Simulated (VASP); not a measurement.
Method: PBEsol GGA, VASP's PBE PAW potentials (set 64) (plane waves; VASP).

The input files of a VASP run:

### KPOINTS
```
Automatic mesh
0
Gamma
8 8 8
0 0 0
```

POSCAR:
```
EuSe
4.3737620
  0.0000000000   0.7071067092   0.7071067092
  0.7071067092   0.0000000000   0.7071067092
  0.7071067092   0.7071067092   0.0000000000
Eu Se
1 1
direct
  0.0000000000   0.0000000000   0.0000000000
  0.5000000000   0.5000000000   0.5000000000
```

### INCAR
```
LMAXMIX  =  6   ! l cut-off of mixed one-centre charges
PREC  =  Accurate
SYSTEM  =  EuSe
LCHARG  =  .False.
LWAVE  =  .False.
ALGO  =  Normal
SIGMA  =  0.05   ! width (eV)
EDIFF  =  1E-7   ! SCF stop (eV)
LREAL  =  .False.   ! projection in real space or not
GGA  =  PS   ! PBEsol
ENCUT  =  480
ISMEAR  =  0
NELM  =  100
ISIF  =  2
LASPH  =  .True.
```

POTCAR, in this order: Eu_2 Se (PBE.64 set). Program: vasp_std.

Output of the run:

OSZICAR:
```
       N       E                     dE             d eps       ncg     rms          rms(c)
DAV:   1     0.617386414047E+02    0.61739E+02   -0.55068E+03   662   0.102E+03
DAV:   2    -0.530210494847E+01   -0.67041E+02   -0.63127E+02   956   0.268E+02
DAV:   3    -0.104907032997E+02   -0.51886E+01   -0.51128E+01  1050   0.585E+01
DAV:   4    -0.105702083011E+02   -0.79505E-01   -0.79260E-01  1070   0.580E+00
DAV:   5    -0.105708450603E+02   -0.63676E-03   -0.63622E-03   995   0.466E-01    0.119E+01
DAV:   6    -0.104091853893E+02    0.16166E+00   -0.42031E-01  1028   0.360E+00    0.779E+00
DAV:   7    -0.104145053974E+02   -0.53200E-02   -0.16129E-01  1081   0.250E+00    0.161E+00
DAV:   8    -0.104115978106E+02    0.29076E-02   -0.24766E-02  1022   0.101E+00    0.102E-01
DAV:   9    -0.104117326886E+02   -0.13488E-03   -0.61286E-04   820   0.207E-01    0.678E-02
DAV:  10    -0.104118064776E+02   -0.73789E-04   -0.99037E-05  1035   0.864E-02    0.416E-02
DAV:  11    -0.104118060275E+02    0.45013E-06   -0.27849E-05  1003   0.293E-02    0.144E-02
DAV:  12    -0.104118055920E+02    0.43549E-06   -0.22793E-06  1097   0.126E-02    0.822E-04
DAV:  13    -0.104118056416E+02   -0.49625E-07   -0.65929E-08   554   0.229E-03
   1 F= -.10411806E+02 E0= -.10411806E+02  d E =-.108504E-10
```

### OUTCAR
```
------------------------ aborting loop because EDIFF is reached ----------------------------------------
  FORCE on cell =-STRESS in cart. coord.  units (eV):
  Direction    XX          YY          ZZ          XY          YZ          ZX
  --------------------------------------------------------------------------------------
  Total       -1.4700236     -1.4700236     -1.4700236     -0.0000000      0.0000000     -0.0000000
  in kB      -39.8093031    -39.8093031    -39.8093031     -0.0000000      0.0000000     -0.0000000
  external PRESSURE =     -39.8093031 kB  Pullay stress =       0.0000000 kB
  volume of cell :       59.16
      direct lattice vectors                 reciprocal lattice vectors
     0.000000000  3.092716455  3.092716455    -0.161670172  0.161670172  0.161670172
     3.092716455  0.000000000  3.092716455     0.161670172 -0.161670172  0.161670172
     3.092716455  3.092716455  0.000000000     0.161670172  0.161670172 -0.161670172
  FREE ENERGIE OF THE ION-ELECTRON SYSTEM (eV)
  ---------------------------------------------------
  free  energy   TOTEN  =       -10.4118056416 eV

  energy  without entropy=      -10.4118056416  energy(sigma->0) =      -10.41180564
```
(Selected blocks of OUTCAR.)

The 4f electrons are frozen in the core of the lanthanide potential, so 4f levels, which can set the real gap, and their magnetism are missing.

The structure comes from a computed database's EuSe entry (Fm-3m); how it stands against other phases isn't given here. This cell was strained or had an atom moved on purpose.
